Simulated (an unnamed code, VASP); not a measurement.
## Al (Al wire along [100], 45 atoms a period) in two plane-wave programs

Wanted: the spread between two codes on one cell, functional and k mesh. Of the first pair: The structure shown is the start of the unnamed-code relaxation below; VASP solves that cell, so the two are compared at the walk's first step.

Method: plane waves, with VASP 6.6.1 beside it; PBE, in the unnamed code.

## 1. The starting structure

The cell holds 45 atoms: 45 Al. Its edges and angles: a = 18.920 Å, b = 18.920 Å, c = 4.040 Å, α = 90.0°, β = 90.0°, γ = 90.0°. Vacuum lies along a and b. The structure's axis is c.

## 2. The unnamed code: relaxation, PBE

The unnamed code runs on its PAW soft_1 files.

The two programs are compared at the cell with which this relaxation starts, whose forces are those of its first step.

input.yaml

```yaml
crystal:
  lattice:
    - [18.92, 0.0, 0.0]
    - [0.0, 18.92, 0.0]
    - [0.0, 0.0, 4.04]
  atoms:
    - { symbol: Al, position: [0.179704017, 0.393234672, 0.0] }
    - { symbol: Al, position: [0.179704017, 0.606765328, 0.0] }
    - { symbol: Al, position: [0.286469345, 0.286469345, 0.0] }
    - { symbol: Al, position: [0.286469345, 0.5, 0.0] }
    - { symbol: Al, position: [0.286469345, 0.713530655, 0.0] }
    - { symbol: Al, position: [0.393234672, 0.179704017, 0.0] }
    - { symbol: Al, position: [0.393234672, 0.393234672, 0.0] }
    - { symbol: Al, position: [0.393234672, 0.606765328, 0.0] }
    - { symbol: Al, position: [0.393234672, 0.820295983, 0.0] }
    - { symbol: Al, position: [0.5, 0.286469345, 0.0] }
    - { symbol: Al, position: [0.5, 0.5, 0.0] }
    - { symbol: Al, position: [0.5, 0.713530655, 0.0] }
    - { symbol: Al, position: [0.606765328, 0.179704017, 0.0] }
    - { symbol: Al, position: [0.606765328, 0.393234672, 0.0] }
    - { symbol: Al, position: [0.606765328, 0.606765328, 0.0] }
    - { symbol: Al, position: [0.606765328, 0.820295983, 0.0] }
    - { symbol: Al, position: [0.713530655, 0.286469345, 0.0] }
    - { symbol: Al, position: [0.713530655, 0.5, 0.0] }
    - { symbol: Al, position: [0.713530655, 0.713530655, 0.0] }
    - { symbol: Al, position: [0.820295983, 0.393234672, 0.0] }
    - { symbol: Al, position: [0.820295983, 0.606765328, 0.0] }
    - { symbol: Al, position: [0.179704017, 0.286469345, 0.5] }
    - { symbol: Al, position: [0.179704017, 0.5, 0.5] }
    - { symbol: Al, position: [0.179704017, 0.713530655, 0.5] }
    - { symbol: Al, position: [0.286469345, 0.179704017, 0.5] }
    - { symbol: Al, position: [0.286469345, 0.393234672, 0.5] }
    - { symbol: Al, position: [0.286469345, 0.606765328, 0.5] }
    - { symbol: Al, position: [0.286469345, 0.820295983, 0.5] }
    - { symbol: Al, position: [0.393234672, 0.286469345, 0.5] }
    - { symbol: Al, position: [0.393234672, 0.5, 0.5] }
    - { symbol: Al, position: [0.393234672, 0.713530655, 0.5] }
    - { symbol: Al, position: [0.5, 0.179704017, 0.5] }
    - { symbol: Al, position: [0.5, 0.393234672, 0.5] }
    - { symbol: Al, position: [0.5, 0.606765328, 0.5] }
    - { symbol: Al, position: [0.5, 0.820295983, 0.5] }
    - { symbol: Al, position: [0.606765328, 0.286469345, 0.5] }
    - { symbol: Al, position: [0.606765328, 0.5, 0.5] }
    - { symbol: Al, position: [0.606765328, 0.713530655, 0.5] }
    - { symbol: Al, position: [0.713530655, 0.179704017, 0.5] }
    - { symbol: Al, position: [0.713530655, 0.393234672, 0.5] }
    - { symbol: Al, position: [0.713530655, 0.606765328, 0.5] }
    - { symbol: Al, position: [0.713530655, 0.820295983, 0.5] }
    - { symbol: Al, position: [0.820295983, 0.286469345, 0.5] }
    - { symbol: Al, position: [0.820295983, 0.5, 0.5] }
    - { symbol: Al, position: [0.820295983, 0.713530655, 0.5] }
kpoints:
  mp_grid: { grid: [1, 1, 20] }
scf:
  occupations: { method: fermi_dirac, width: 0.05 }
hamiltonian:
  xc: pbe
  pseudopotentials: { kind: paw, paw: { folder: soft_1 } }
relax:
  cell: { fix: [a, b, alpha, beta, gamma] }
  max_steps: 45
  f_tol: 0.03
```

Launch:

```bash
$ dft run input.yaml --threads 16 --pin off --max-ram 61440MiB --backend cuda --events-out ev --progress --plain --runs-dir out --max-vram 78GiB
```

Numbers of over 12 decimals in the logs are rounded to 6 here.

The program printed:

```text
Engine: dft, aarch64-unknown-linux-gnu
Pseudopotentials: kind: paw
Pseudopotential: Al, paw, valence charge 3, recommended cutoff 420 eV (normal), soft_1/Al.paw
Functional definition: PBE
  parameter kappa = 0.804
  parameter beta = 0.066725
  exchange = pbe_x(kappa = kappa, mu = beta*pi^2/3)
  correlation = pbe_c(beta = beta)
[...]
Crystal: 45 atoms, lattice volume = 1446.184 Å³
Basis set: ecut = 420 eV, 28337 PW (Γ), exchange–correlation on 256×256×60 points (8 copies of the dense FFT grid, shifted against one another)
Bands: 113, of which v1, the nominal top of the filled ones, is band 68 counted from 1 (67 counted from 0)
Symmetry: 16 space group operations
Space group: P4/mmm (ITA 123), of the structure as read, at distance tolerance 1.1e-4 Å
k-points: 11 of 20
Non-local potential: Al, projectors of the file, l = 0: 2, l = 1: 2, l = 2: 1
PAW form: soft (Blöchl's): semilocal exchange-correlation on the pseudo side does not see the compensation charge
PAW one-centre angular grid: Al, 110 points (default); XC on 64 Gauss nodes
Initial density: superposition of atomic densities (neutral atoms: chi_scale 0, normalization atom)
Initial wavefunctions: pseudopotential atomic-orbital guess
[...]
Functional: x = pbe(κ = 0.804, μ = 0.219515), c = pbe(β = 0.066725)
SCF iter   1: F=—  HF=-24183.667259 eV  |F-HF|=—  |Δ(HF+E_count)|=         —  Δρ=2.17e-2  dr2=9.96e1  ethr=3.10e-3  ⟨swp⟩=7.6  Hψ=6389  notcnv=0  defer=157
preconditioner: auto → LDOS  [metal: Δε(μ)=0.021 eV  Ē_g=6.299 eV  σ=0.050 eV  W_gap=0.10  n_scr=146 (ndim 8)  ℏωp=11.3 eV  f_vac=0.257  D(μ)=24.17/eV (n_scr^D=130)  β→1.0]
SCF iter   2: F=—  HF=-24175.868307 eV  |F-HF|=—  |Δ(HF+E_count)|=    7.80e0  Δρ=1.25e-2  dr2=1.09e1  ethr=3.10e-3  ⟨swp⟩=4.0  Hψ=2984  notcnv=0  defer=258
[...]
SCF iter   9: F=-24174.899724 eV  HF=-24174.899724 eV  |F-HF|=6.49e-9  |Δ(HF+E_count)|=   1.28e-8  Δρ=3.96e-7  dr2=9.71e-9  ethr=7.41e-11  ⟨swp⟩=4.7  Hψ=3614  notcnv=0
SCF 1 converged in 9 iterations: F = -24174.899724 eV  dr2 = 9.71e-9
  greatest PAW one-centre occupation: 0.506 electrons in one spin orbital (limit 2), on the Al atom at site 44 (counted from 0), in its partial waves of l = 0
relax step   1: F+E_penalty+E_count = -24174.89972392 eV  Δ(F+E_penalty+E_count) = +0.000e0 eV  max|allowed force component| = 2.382e-1 eV/Å  Δτ_max = 0.0000 Å  P = -0.977 GPa  Ω = 1446.184 Å³  fix = [a, b, alpha, beta, gamma]  reactions: a -0.753, b -0.753 GPa  (9 SCF iters, dr2 threshold 1.00e-7 eV, accepted)
[...]
relax step   2: F+E_penalty+E_count = -24175.22399846 eV  Δ(F+E_penalty+E_count) = -3.243e-1 eV  max|allowed force component| = 6.598e-2 eV/Å  Δτ_max = 0.1432 Å  P = +0.363 GPa  Ω = 1415.254 Å³  energy of the carried Pulay correction = +3.526e-3 eV  fix = [a, b, alpha, beta, gamma]  reactions: a +0.356, b +0.356 GPa  (6 SCF iters, dr2 threshold 4.50e-6 eV, accepted)
[...]
relax step   3: F+E_penalty+E_count = -24175.24828509 eV  Δ(F+E_penalty+E_count) = -2.429e-2 eV  max|allowed force component| = 1.802e-2 eV/Å  Δτ_max = 0.0369 Å  P = +0.010 GPa  Ω = 1419.560 Å³  energy of the carried Pulay correction = +3.030e-3 eV  fix = [a, b, alpha, beta, gamma]  reactions: a +0.022, b +0.022 GPa  (6 SCF iters, dr2 threshold 3.55e-7 eV, accepted)
[...]
relax step   4: F+E_penalty+E_count = -24175.24562882 eV  Δ(F+E_penalty+E_count) = +2.656e-3 eV  max|allowed force component| = 1.803e-2 eV/Å  Δτ_max = 0.0000 Å  P = +0.007 GPa  Ω = 1419.560 Å³  fix = [a, b, alpha, beta, gamma]  reactions: a +0.020, b +0.020 GPa  stress off target by 1.85e-2 GPa on what of the cell is left free  SCF on the basis re-selected at this cell (its energy is not comparable with the rows above)  (5 SCF iters)
[...]
SCF converged after 5 iterations
[...]
k-point 10: bands = ["-6.4117", "-6.3693", "-5.8998", "-5.8998", "-5.8249", "-5.8249", "-5.3585", "-5.2239", "-5.0827", "-5.0246", "-5.0230", "-4.9211", "-4.4985", "-4.4985", "-4.3121", "-4.3121", "-3.9390", "-3.9390", "-3.8351", "-3.8351", "-3.5662", "-3.4827", "-3.4571", "-3.1742", "-3.1590", "-2.7787", "-2.6557", "-2.5861", "-2.5167", "-2.4256", "-2.4256", "-2.4204", "-2.2311", "-2.2311", "-1.7341", "-1.7341", " [...]
--- Relaxed structure (3 steps of the walk, 3 accepted, 1 SCFs on fresh bases) ---
  F+E_penalty+E_count = -24175.24562882 eV   max|allowed force component| = 1.803e-2 eV/Å   (the final SCF, on the basis selected at the relaxed cell)
  cell:  # Å, volume = 1419.5597 Å³
    - [18.92, 0, 0]
    - [0, 18.92, 0.0]
    - [0, 0.0, 3.965623]
  atoms:
    - { symbol: Al, position: [0.177858, 0.392213, 0] }
    - { symbol: Al, position: [0.177858, 0.607787, 0] }
    - { symbol: Al, position: [0.289323, 0.289323, 0] }
    - { symbol: Al, position: [0.284701, 0.5, 0] }
    - { symbol: Al, position: [0.289323, 0.710677, 0] }
    - { symbol: Al, position: [0.392213, 0.177858, 0] }
    - { symbol: Al, position: [0.393878, 0.393878, 0] }
    - { symbol: Al, position: [0.393878, 0.606122, 0] }
    - { symbol: Al, position: [0.392213, 0.822142, 0] }
    - { symbol: Al, position: [0.5, 0.284701, 0] }
    - { symbol: Al, position: [0.5, 0.5, 0] }
    - { symbol: Al, position: [0.5, 0.715299, 0] }
    - { symbol: Al, position: [0.607787, 0.177858, 0] }
    - { symbol: Al, position: [0.606122, 0.393878, 0] }
    - { symbol: Al, position: [0.606122, 0.606122, 0] }
    - { symbol: Al, position: [0.607787, 0.822142, 0] }
    - { symbol: Al, position: [0.710677, 0.289323, 0] }
    - { symbol: Al, position: [0.715299, 0.5, 0] }
    - { symbol: Al, position: [0.710677, 0.710677, 0] }
    - { symbol: Al, position: [0.822142, 0.392213, 0] }
    - { symbol: Al, position: [0.822142, 0.607787, 0] }
    - { symbol: Al, position: [0.185471, 0.290351, 0.5] }
    - { symbol: Al, position: [0.175837, 0.5, 0.5] }
    - { symbol: Al, position: [0.185471, 0.709649, 0.5] }
[...]
- { symbol: Al, position: [0.604101, 0.712798, 0.5] }
    - { symbol: Al, position: [0.709649, 0.185471, 0.5] }
    - { symbol: Al, position: [0.712798, 0.395899, 0.5] }
    - { symbol: Al, position: [0.712798, 0.604101, 0.5] }
    - { symbol: Al, position: [0.709649, 0.814529, 0.5] }
    - { symbol: Al, position: [0.814529, 0.290351, 0.5] }
    - { symbol: Al, position: [0.824163, 0.5, 0.5] }
    - { symbol: Al, position: [0.814529, 0.709649, 0.5] }
```

Elapsed: 4.5 s, on 1 × NVIDIA GB200 (shared by up to 2 runs) with 16 threads of Arm Neoverse V2, shared host; peak memory 1.3 GiB.

## 3. VASP: single point, PBE, start cell, pair 1

The same cell, functional, mesh and smearing now go to VASP, with its own data sets.

Lines of VASP's logs that name or quote its potential files are left out.

INCAR

```
SYSTEM = Al
PREC = Accurate
ENCUT = 400
EDIFF = 1E-06
NELM = 120
ISMEAR = -1
SIGMA = 0.05
LREAL = Auto
ALGO = Normal
GGA = PE
NBANDS = 104
LORBIT = 11
LWAVE = .FALSE.
LCHARG = .FALSE.
ISIF = 2
LASPH = .TRUE.
GGA_COMPAT = .FALSE.
KPAR = 8
```

POSCAR

```
Al
1.0
   18.9200000000      0.0000000000      0.0000000000
    0.0000000000     18.9200000000      0.0000000000
    0.0000000000      0.0000000000      4.0400000000
Al
45
Direct
    0.1797040169      0.3932346723      0.0000000000
    0.1797040169      0.6067653277      0.0000000000
    0.2864693446      0.2864693446      0.0000000000
    0.2864693446      0.5000000000      0.0000000000
    0.2864693446      0.7135306554      0.0000000000
    0.3932346723      0.1797040169      0.0000000000
    0.3932346723      0.3932346723      0.0000000000
    0.3932346723      0.6067653277      0.0000000000
    0.3932346723      0.8202959831      0.0000000000
    0.5000000000      0.2864693446      0.0000000000
    0.5000000000      0.5000000000      0.0000000000
    0.5000000000      0.7135306554      0.0000000000
    0.6067653277      0.1797040169      0.0000000000
    0.6067653277      0.3932346723      0.0000000000
    0.6067653277      0.6067653277      0.0000000000
    0.6067653277      0.8202959831      0.0000000000
    0.7135306554      0.2864693446      0.0000000000
    0.7135306554      0.5000000000      0.0000000000
    0.7135306554      0.7135306554      0.0000000000
    0.8202959831      0.3932346723      0.0000000000
    0.8202959831      0.6067653277      0.0000000000
    0.1797040169      0.2864693446      0.5000000000
    0.1797040169      0.5000000000      0.5000000000
    0.1797040169      0.7135306554      0.5000000000
    0.2864693446      0.1797040169      0.5000000000
    0.2864693446      0.3932346723      0.5000000000
    0.2864693446      0.6067653277      0.5000000000
    0.2864693446      0.8202959831      0.5000000000
    0.3932346723      0.2864693446      0.5000000000
    0.3932346723      0.5000000000      0.5000000000
    0.3932346723      0.7135306554      0.5000000000
    0.5000000000      0.1797040169      0.5000000000
    0.5000000000      0.3932346723      0.5000000000
    0.5000000000      0.6067653277      0.5000000000
    0.5000000000      0.8202959831      0.5000000000
    0.6067653277      0.2864693446      0.5000000000
    0.6067653277      0.5000000000      0.5000000000
    0.6067653277      0.7135306554      0.5000000000
    0.7135306554      0.1797040169      0.5000000000
    0.7135306554      0.3932346723      0.5000000000
    0.7135306554      0.6067653277      0.5000000000
    0.7135306554      0.8202959831      0.5000000000
    0.8202959831      0.2864693446      0.5000000000
    0.8202959831      0.5000000000      0.5000000000
    0.8202959831      0.7135306554      0.5000000000
```

KPOINTS

```
Automatic mesh
0
Gamma
1 1 20
0 0 0
```

The projector-augmented-wave data sets are Al (PBE family, release 64).

Launch:

```bash
$ mpirun -np 8 vasp_std
```

The program printed:

```text
[banner, memory and clock lines left out]
running    8 mpi-ranks, on    1 nodes
[...]
|                                                                             |
|           W    W    AA    RRRRR   N    N  II  N    N   GGGG   !!!           |
|           W    W   A  A   R    R  NN   N  II  NN   N  G    G  !!!           |
|           W    W  A    A  R    R  N N  N  II  N N  N  G       !!!           |
|           W WW W  AAAAAA  RRRRR   N  N N  II  N  N N  G  GGG   !            |
|           WW  WW  A    A  R   R   N   NN  II  N   NN  G    G                |
|           W    W  A    A  R    R  N    N  II  N    N   GGGG   !!!           |
|                                                                             |
|     For optimal performance we recommend to set                             |
|       NCORE = 2 up to number-of-cores-per-socket                            |
|     NCORE specifies how many cores store one orbital (NPAR=cpu/NCORE).      |
|     This setting can greatly improve the performance of VASP for DFT.       |
|     The default, NCORE=1 might be grossly inefficient on modern             |
|     multi-core architectures or massively parallel machines. Do your        |
|     Unfortunately you need to use the default for GW and RPA                |
|     calculations (for HF NCORE is supported but not extensively tested      |
|     yet).                                                                   |
|                                                                             |

 LDA part: xc-table for (Slater+PW92), standard interpolation
 POSCAR, INCAR and KPOINTS ok, starting setup
[...]
entering main loop
       N       E                     dE             d eps       ncg     rms          rms(c)
DAV:   1     0.279818559781E+03    0.27982E+03   -0.36800E+04  2312   0.785E+02
DAV:   2    -0.135769323307E+03   -0.41559E+03   -0.38754E+03  2784   0.138E+02
DAV:   3    -0.163679915914E+03   -0.27911E+02   -0.26654E+02  3104   0.326E+01
DAV:   4    -0.164812116343E+03   -0.11322E+01   -0.11234E+01  3464   0.745E+00
[...]
DAV:  18    -0.155843139778E+03   -0.24308E-04   -0.37375E-06  2408   0.384E-03    0.244E-03
DAV:  19    -0.155843146838E+03   -0.70602E-05   -0.18790E-06  1952   0.248E-03    0.927E-04
DAV:  20    -0.155843146755E+03    0.82715E-07   -0.32598E-07  1808   0.130E-03
   1 F= -.15584315E+03 E0= -.15575389E+03  d E =-.178514E+00
```

OUTCAR, selected parts (step 3):

```text
  Total       -6.9370893     -6.9370893    -13.0065137      0.0000000      0.0000000      0.0000000
  in kB       -7.6853604     -7.6853604    -14.4094650      0.0000000      0.0000000      0.0000000
  external PRESSURE =      -9.9267286 kB  Pullay stress =       0.0000000 kB

 POSITION                                       TOTAL-FORCE (eV/Angst)
 -----------------------------------------------------------------------------------
      3.40000      7.44000      0.00000        -0.038388     -0.141137     -0.000000
      3.40000     11.48000      0.00000        -0.038388      0.141137      0.000000
      5.42000      5.42000      0.00000        -0.012363     -0.012363     -0.000000
      5.42000      9.46000      0.00000         0.036846      0.000000     -0.000000
      5.42000     13.50000      0.00000        -0.012363      0.012363      0.000000
      7.44000      3.40000      0.00000        -0.141137     -0.038388     -0.000000
      7.44000      7.44000      0.00000        -0.017809     -0.017809     -0.000000
      7.44000     11.48000      0.00000        -0.017809      0.017809     -0.000000
      7.44000     15.52000      0.00000        -0.141137      0.038388      0.000000
      9.46000      5.42000      0.00000         0.000000      0.036846     -0.000000
      9.46000      9.46000      0.00000         0.000000      0.000000     -0.000000
      9.46000     13.50000      0.00000         0.000000     -0.036846     -0.000000
     11.48000      3.40000      0.00000         0.141137     -0.038388     -0.000000
     11.48000      7.44000      0.00000         0.017809     -0.017809     -0.000000
[...]
-----------------------------------------------------------------------------------
    total drift:                                0.000000     -0.000000     -0.000000

  FREE ENERGIE OF THE ION-ELECTRON SYSTEM (eV)
  ---------------------------------------------------
  free  energy   TOTEN  =      -155.8431467551 eV

  energy  without entropy=     -155.6646323780  energy(sigma->0) =     -155.75388957

[... 3 further parts left out ...]
[key lines of the parts left out:]
E-fermi :   2.2102
```

## 4. Side by side

Known differences besides the potentials themselves: the cutoff is 420 eV in the unnamed code and 400 eV in VASP (PREC = Accurate, projectors in real space). Total energies have different zeros and are not compared.

Forces on 10 of the 45 atoms, those with the largest forces and the largest differences (eV/Å; atoms numbered as in POSCAR):

| atom | unnamed code x, y, z | VASP x, y, z |
| --- | --- | --- |
| Al1 | -0.039, -0.141, 0.000 | -0.038, -0.141, 0.000 |
| Al2 | -0.039, 0.141, 0.000 | -0.038, 0.141, 0.000 |
| Al6 | -0.141, -0.039, 0.000 | -0.141, -0.038, 0.000 |
| Al22 | 0.238, 0.236, 0.000 | 0.238, 0.236, 0.000 |
| Al24 | 0.238, -0.236, 0.000 | 0.238, -0.236, 0.000 |
| Al25 | 0.236, 0.238, 0.000 | 0.236, 0.238, 0.000 |
| Al28 | 0.236, -0.238, 0.000 | 0.236, -0.238, 0.000 |
| Al42 | -0.236, -0.238, 0.000 | -0.236, -0.238, 0.000 |
| Al43 | -0.238, 0.236, 0.000 | -0.238, 0.236, 0.000 |
| Al45 | -0.238, -0.236, 0.000 | -0.238, -0.236, 0.000 |

The forces differ by 0.3 meV/Å r.m.s., which is 0.4 % of the r.m.s. force of 0.094 eV/Å (both taken over all components).

## 5. The unnamed code: relaxation, PBE

This run makes the geometry at which the two programs are then compared. The cell compared in this pair holds 1419.56 Å³, against 1446.18 Å³ for the pair before.

The structure compared here is the end of the unnamed-code relaxation.

This is the run of step 2 again, met here at its other cell.

(Continued in part 2 of 2.)

[Lines on the potential files, build, host, timing and source positions are cut from VASP's logs without a mark.]

[Logs are printed without paths, hosts, clocks, repeated set-up lines and the standing remarks that a program may print on its own settings, such as how far it seeks lower states.]

[Hosts, paths, dates, database ids (printed as entryN), source tags and the programs' standing remarks are cut or masked in the printed files.]

[VASP runs that did not converge can be left out without a line of their own.]
